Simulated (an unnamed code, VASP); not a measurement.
# GaF in VASP and in the unnamed code

Contents of INCAR:

```
SYSTEM = GaF
ALGO = Normal ; EDIFF = 1E-6
EDIFFG = -0.01 ; ENCUT = 600
GGA = PE ; IBRION = 2
ISIF = 3 ; ISMEAR = 0
LASPH = .TRUE. ; LCHARG = .FALSE.
LREAL = .FALSE. ; LWAVE = .FALSE.
NELM = 100 ; NSW = 100
PREC = Accurate ; SIGMA = 0.02
```

File KPOINTS:

```
k-points
0
G
  12 12 12
  0 0 0
```

The input POSCAR:

```
GaF
1.0
    3.1689794641      0.0000000000      0.0000000000
    0.0000000000      3.1689794641      0.0000000000
    0.0000000000      0.0000000000      3.1689794641
Ga F
1 1
Direct
    0.0000000000      0.0000000000      0.0000000000
    0.5000000000      0.5000000000      0.5000000000
```

Input for the unnamed code:

```yaml
crystal:
  lattice:
    - [3.1689794641, 0.0, 0.0]
    - [0.0, 3.1689794641, 0.0]
    - [0.0, 0.0, 3.1689794641]
  atoms:
    - { symbol: Ga, position: [0.0, 0.0, 0.0] }
    - { symbol: F, position: [0.5, 0.5, 0.5] }
basis:
  ecutwfc: 420
kpoints:
  mp_grid: { grid: [12, 12, 12] }
hamiltonian:
  xc: pbe
scf:
  occupations: { method: gaussian, width: 0.02 }
output:
  forces: true
  stress: true
  eigenvalues: true
relax:
  adjacent_minimum: "off"
  f_tol: 0.01
  max_steps: 80
  cell: { stress_tol: 0.05 }
```

Change from the starting cell: species swapped into the MgIn type (P4/mmm, No. 123).

Alike in both runs: task relaxation of cell and atoms; functional PBE; k mesh 12 × 12 × 12; occupations gaussian, width 0.02 eV; no spin polarisation.

|  | VASP | unnamed code |
| --- | --- | --- |
| version | VASP 6.6.1 | unnamed code |
| potentials or method | VASP PAW PBE potentials, release 64 (Ga_d, F) | scalar-relativistic, plane waves, PAW |
| plane-wave cutoff (eV) | 600 | 420 |
| valence electrons in the cell | 20 | 20 |

|  | VASP | unnamed code | unnamed code less VASP |
| --- | --- | --- | --- |
| gap on the k mesh at the Fermi level, each at its own relaxed structure (eV) | 0.32 | 0.34 | +0.019 |
| relaxed volume (Å³/atom) | 15.83 | 15.87 | +0.034 |
| relaxed cell length with the largest relative difference (Å) | 3.164 | 3.166 | +0.0022 |

A k mesh can miss the band edges.

How long it took:

- unnamed code: 3.3 s of wall time on 1 thread of an AMD EPYC 9R45 (Zen 5), started by `dft run input.yaml --threads 1 --pin off --max-ram 2048MiB --backend cpu --events-out ev --progress --plain --runs-dir out`.

Each time is that of a single run on a host shared with other jobs, which can slow it. The unnamed code's time covers its whole relaxation, of 3 steps. The unnamed code was a development build. These times show the scale of the cost.
